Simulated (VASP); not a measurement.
```xyz
8
Lattice="5.0619 0.0000 0.0000 0.0000 5.0619 0.0000 0.0000 0.0000 5.0619" Properties=species:S:1:pos:R:3 pbc="T T T"
W      1.2655     0.0000     2.5310
W      3.7964     0.0000     2.5310
W      2.5310     3.7964     0.0000
W      2.5310     1.2655     0.0000
W      0.0000     2.5310     3.7964
W      0.0000     2.5310     1.2655
W      0.0000     0.0000     0.0000
W      2.5310     2.5310     2.5310
```

Calculation: r2SCAN meta-GGA, VASP's PBE PAW potentials (set 64) (plane waves; VASP). Run with 400 eV cut-off, 7×7×7 Γ-centred mesh, tetrahedra with Blöchl corrections, potentials W_sv.

Unless said otherwise, spin-orbit coupling is left out, though it shifts the bands of the heavy elements here.

**Question.** Tabulate the total density of states (states/eV per cell) against energy (eV; zero at the valence-band maximum or, without a gap, the Fermi level).

**Answer.** 
(E (eV), DOS (states/eV)): (-9.96, 0.00); (-9.74, 0.01); (-9.53, 0.12); (-9.31, 0.25); (-9.09, 0.32); (-8.77, 0.45); (-8.55, 0.51); (-8.34, 0.58); (-8.12, 0.75); (-7.91, 0.97); (-7.69, 0.88); (-7.48, 0.85); (-7.26, 0.77); (-7.04, 1.15); (-6.83, 1.52); (-6.50, 1.96); (-6.29, 2.80); (-6.07, 2.60); (-5.86, 6.21); (-5.64, 6.12); (-5.43, 7.58); (-5.21, 5.59); (-5.00, 7.98); (-4.78, 6.66); (-4.56, 4.18); (-4.24, 4.00); (-4.03, 5.04); (-3.81, 7.14); (-3.59, 6.92); (-3.38, 9.19); (-3.16, 12.6); (-2.95, 13.1); (-2.73, 12.7); (-2.52, 10.4); (-2.30, 10.1); (-1.98, 9.70); (-1.76, 8.92); (-1.54, 10.6); (-1.33, 8.72); (-1.11, 7.63); (-0.90, 5.86); (-0.68, 6.65); (-0.47, 3.94); (-0.25, 3.84); (-0.04, 2.06); (0.29, 2.66); (0.50, 5.38); (0.72, 7.76); (0.94, 3.88); (1.15, 5.82); (1.37, 5.63); (1.58, 7.58); (1.80, 6.95); (2.01, 4.29); (2.23, 10.4); (2.55, 9.33); (2.77, 7.26); (2.98, 6.46); (3.20, 7.61); (3.42, 4.10)
Within 2 eV below the Fermi level the largest weight inside VASP's projection spheres is W d.

The structure comes from a computed database's W entry (Pm-3n); how it stands against other phases isn't given here. It was relaxed first.
